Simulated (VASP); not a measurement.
Data:

```xyz
6
Lattice="1.8442 -7.3791 0.0000 1.8442 7.3791 0.0000 0.0000 0.0000 3.6902" Properties=species:S:1:pos:R:3 pbc="T T T"
Hf     1.8442    -5.8186     0.9226
Hf     1.8442     5.8186     2.7677
Si     1.8442     3.6865     0.9226
Si     1.8442    -3.6865     2.7677
Si     1.8442     0.7797     2.7677
Si     1.8442    -0.7797     0.9226
```

The numbers are results of PBE GGA, VASP's PBE PAW potentials (set 64) (plane waves; VASP), not measurements. Run with 300 eV cut-off, 7×7×7 Γ-centred mesh, Gaussian smearing of 0.14 eV, potentials Hf_pv Si.

At this cut-off the stress carries a Pulay error, which pulls relaxed volumes low.

Question: Give the stress tensor in GPa (positive for a compressed cell).

Answer: 
```
-2.32   0.00   0.00
 0.00  -2.76   0.00
 0.00   0.00  -3.39
```
The pressure is its mean diagonal, -2.83 GPa.

The structure comes from a computed database's HfSi2 entry; how it stands against other phases isn't given here. The cell was not relaxed at this level.
